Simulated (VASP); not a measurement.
Input:

```xyz
2
Lattice="0.0000 1.7636 1.7636 1.7636 0.0000 1.7636 1.7636 1.7636 0.0000" Properties=species:S:1:pos:R:3 pbc="T T T"
C      0.0000     0.0000     0.0000
C      0.8818     0.8818     0.8818
```

These are r2SCAN meta-GGA, VASP's PBE PAW potentials (set 64) (plane waves; VASP) values and carry that method's errors. Settings: 520 eV cut-off, 13×13×13 Γ-centred mesh, Gaussian smearing of 0.050 eV, potentials C.

The job: C (diamond), 2 atoms, r2SCAN, static run, 520 eV, 13×13×13 Γ-centred mesh. Roughly how much core time does it take on a busy server core?

About 20 core-seconds (one run on a shared machine, a rough figure). It had 84 irreducible k-points, 8 bands, up to 307 plane waves and 18 electronic steps.

The compound is C in the diamond structure. This cell is one point of a volume scan, at 0.97 of the reference volume.
